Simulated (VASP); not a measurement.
VASP runs on Al2Au (space group Fm-3m) share one base input (PBE GGA, plane waves, VASP's PBE PAW potentials (set 64)) and change the settings named in each case.

**POSCAR**
```
Al2Au
1
    0.0000000000     3.0296560000     3.0296560000
    3.0296560000     0.0000000000     3.0296560000
    3.0296560000     3.0296560000     0.0000000000
Al Au
2 1
Direct
  0.2500000000   0.2500000000   0.2500000000
  0.7500000000   0.7500000000   0.7500000000
  0.0000000000   0.0000000000   0.0000000000
```

### INCAR
```
! general
SYSTEM =Al2Au
PREC   =Accurate
ENCUT  =300
LREAL  =.FALSE.
LASPH  =.TRUE.

! electronic loop
EDIFF  =1E-6
NELM   =100
ALGO   =Normal
LMAXMIX=6

! smearing
ISMEAR =-1
SIGMA  =0.1

! functional
GGA    =PE

! ions
ISIF   =2

! output
LWAVE  =.FALSE.
LCHARG =.FALSE.
```

**KPOINTS**
```
K-points
0
G
6 6 6
```

POTCAR, in this order: Al Au (PBE.64 set). Program: vasp_std.

```csv
change,E(σ→0) (eV/atom),pressure (GPa),−TS (eV)
base run,-4.0110,-0.19,-0.0297
GGA = PS,-4.4907,-3.21,-0.0296
"GGA_COMPAT = .FALSE., LNONCOLLINEAR = .TRUE., LSORBIT = .TRUE., MAGMOM = 0.0 0.0 0.0 0.0 0.0 0.0 0.0 0.0 0.0, program vasp_ncl",-4.1326,-0.79,-0.0286
KPOINTS 4×4×4 Γ-centred mesh,-4.0099,-1.16,-0.0408
```
 Energies of different potentials or functionals have different zeros.  Unless said otherwise, spin-orbit coupling is left out, though it shifts the bands of the heavy elements here. At 300 eV the pressure can carry a Pulay error.

Left out are runs that ran out of time, are held back, or changed the cell or the kind of run, fixed moments of cells without a moment, rows past the twelfth, gaps on odd meshes, pressures of charged cells and columns that move by less than the noise.

The structure comes from a computed database's Al2Au entry; how it stands against other phases isn't given here. The cell was not relaxed at this level, its lattice was scaled by up to 2.5 %.
